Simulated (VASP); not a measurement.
OSZICAR of a VASP run on ReS (a trial cell in the rocksalt structure, space group Fm-3m):

**OSZICAR**
```
       N       E                     dE             d eps       ncg     rms          rms(c)
DAV:   1     0.301139562570E+02    0.30114E+02   -0.51470E+03   928   0.118E+03
DAV:   2    -0.129450323135E+02   -0.43059E+02   -0.40724E+02   938   0.247E+02
DAV:   3    -0.151854235092E+02   -0.22404E+01   -0.20464E+01  1068   0.580E+01
DAV:   4    -0.152769803396E+02   -0.91557E-01   -0.65032E-01  1024   0.659E+00
DAV:   5    -0.152789986187E+02   -0.20183E-02   -0.19934E-02   938   0.692E-01    0.256E+01
DAV:   6    -0.146962251526E+02    0.58277E+00   -0.33115E+00   984   0.434E+01    0.101E+01
DAV:   7    -0.146625847821E+02    0.33640E-01   -0.20274E-01   954   0.846E+00    0.576E+00
DAV:   8    -0.146528612510E+02    0.97235E-02   -0.41894E-02  1036   0.488E+00    0.391E-01
DAV:   9    -0.146526810567E+02    0.18019E-03   -0.11280E-03   952   0.865E-01    0.244E-01
DAV:  10    -0.146526869727E+02   -0.59160E-05   -0.14887E-04   874   0.151E-01    0.303E-02
DAV:  11    -0.146526810289E+02    0.59438E-05   -0.99014E-06   922   0.887E-02    0.134E-02
DAV:  12    -0.146526810780E+02   -0.49026E-07   -0.21750E-07   412   0.110E-02
   1 F= -.14652681E+02 E0= -.14648933E+02  d E =-.749628E-02
```

Q: Which electronic solver shows in the log?

A: It is blocked Davidson (ALGO = Normal, or the opening steps of other solvers). The INCAR had ALGO = Normal.

Q: Can the final energy be trusted as converged?

A: The run converged. It stopped with EDIFF = 1E-6, NELM = 100 (PBE GGA, plane waves, VASP's PBE PAW potentials (set 64)). The cell is charged, with a uniform compensating background.

The structure was generated: ReS was put into the rocksalt type (Fm-3m), which need not be its known phase. The cell was not relaxed at this level. The run is one of a series of settings (NELECT = 12.98 against the base run), some of them coarse on purpose. The electron count is fractional (12.98, a cell charge of +0.02) and the run is not spin-polarised, so some bands must be partly filled and the cell comes out as a metal.
